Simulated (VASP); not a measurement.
Calculation: AM05 GGA, VASP's PBE PAW potentials (set 64) (plane waves; VASP).

Input for VASP

POSCAR:
```
Tm
5.4241590
  0.3235471430  -0.5604001029   0.0000000000
  0.3235471430   0.5604001029   0.0000000000
  0.0000000000   0.0000000000   0.9999999787
Tm
2
Cart
  0.3235471430   0.1868004079   0.2499999947
  0.3235471430  -0.1868004079   0.7499999840
```

### INCAR
```
SYSTEM = Tm
PREC = Accurate
ENCUT = 520
EDIFF = 1E-7
NELM = 100
ALGO = Normal
LREAL = .FALSE.
LASPH = .TRUE.
ISMEAR = 0
SIGMA = 0.05
GGA = AM
LMAXMIX = 6
LWAVE = .FALSE.
LCHARG = .FALSE.
LORBIT = 11
ICHARG = 11
```

File KPOINTS:
```
k-points along high-symmetry lines
10
Line-mode
Reciprocal
  0.000000   0.000000   0.000000 ! GAMMA
 -0.000000   0.500000   0.000000 ! M

 -0.000000   0.500000   0.000000 ! M
 -0.333333   0.666667   0.000000 ! K

 -0.333333   0.666667   0.000000 ! K
  0.000000   0.000000   0.000000 ! GAMMA

  0.000000   0.000000   0.000000 ! GAMMA
  0.000000   0.000000   0.500000 ! A

  0.000000   0.000000   0.500000 ! A
 -0.000000   0.500000   0.500000 ! L

 -0.000000   0.500000   0.500000 ! L
 -0.333333   0.666667   0.500000 ! H

 -0.333333   0.666667   0.500000 ! H
  0.000000   0.000000   0.500000 ! A

 -0.000000   0.500000   0.500000 ! L
 -0.000000   0.500000   0.000000 ! M

 -0.333333   0.666667   0.500000 ! H
 -0.333333   0.666667   0.000000 ! K
```

POTCAR, in this order: Tm_3 (PBE.64 set). Program: vasp_std. Read from the step before: CHGCAR.

What VASP printed:

**OSZICAR**
```
       N       E                     dE             d eps       ncg     rms          rms(c)
DAV:   1     0.667386679101E+02    0.66739E+02   -0.83781E+03  2364   0.130E+03
DAV:   2    -0.474380617501E+01   -0.71482E+02   -0.70183E+02  2397   0.398E+02
DAV:   3    -0.955812188146E+01   -0.48143E+01   -0.43302E+01  3913   0.632E+01
DAV:   4    -0.967627779180E+01   -0.11816E+00   -0.11602E+00  3679   0.819E+00
DAV:   5    -0.967755735131E+01   -0.12796E-02   -0.12775E-02  3343   0.769E-01
DAV:   6    -0.967759680697E+01   -0.39456E-04   -0.39443E-04  3604   0.118E-01
DAV:   7    -0.967759741350E+01   -0.60653E-06   -0.60626E-06  3373   0.135E-02
DAV:   8    -0.967759742321E+01   -0.97073E-08   -0.98204E-08  2705   0.169E-03
   1 F= -.96775974E+01 E0= -.96752577E+01  d E =-.467935E-02
```

**OUTCAR**
```
 val. band max:        3.0755781491   @ k =   0.0000   0.5000   0.3889

 cond. band min:       3.0785538923   @ k =  -0.2593   0.5185   0.5000



 k-point     1 :       0.0000    0.0000    0.0000
  band No.  band energies     occupation
      1     -22.6601      2.00000
      2     -22.1100      2.00000
      3     -22.1100      2.00000
      4     -21.9968      2.00000
      5     -21.9968      2.00000
      6     -21.9444      2.00000
      7      -2.8059      2.00000
      8       0.6208      2.00000
      9       4.1100      0.00000
     10       5.0222      0.00000
     11       5.0222      0.00000
     12       5.5668      0.00000
     13       5.8120      0.00000

 k-point     2 :       0.0000    0.0556    0.0000
  band No.  band energies     occupation
      1     -22.6537      2.00000
      2     -22.1224      2.00000
      3     -22.1144      2.00000
      4     -22.0102      2.00000
      5     -21.9983      2.00000
      6     -21.9477      2.00000
      7      -2.7291      2.00000
      8       0.6966      2.00000
      9       4.0290      0.00000
     10       4.7972      0.00000
     11       5.0950      0.00000
     12       5.7015      0.00000
     13       5.7477      0.00000

 k-point     3 :       0.0000    0.1111    0.0000
  band No.  band energies     occupation
      1     -22.6349      2.00000
      2     -22.1582      2.00000
      3     -22.1270      2.00000
      4     -22.0481      2.00000
      5     -22.0027      2.00000
      6     -21.9575      2.00000
      7      -2.5029      2.00000
      8       0.9149      2.00000
      9       3.8040      0.00000
     10       4.3805      0.00000
     11       5.3118      0.00000
     12       5.4429      0.00000
     13       5.8957      0.00000

 k-point     4 :       0.0000    0.1667    0.0000
  band No.  band energies     occupation
      1     -22.6047      2.00000
      2     -22.2132      2.00000
      3     -22.1456      2.00000
      4     -22.1050      2.00000
...
```

The 4f electrons are frozen in the core of the lanthanide potential, so 4f levels and their magnetism are missing. The result is a metal: bands cross the Fermi level, and the printed valence and conduction band edges are only the sampled levels next to it, not the edges of a gap. The density is held fixed in this step, so its total energy and stress have no physical meaning.

The crystal is elemental Tm in the hcp structure. It was relaxed first.
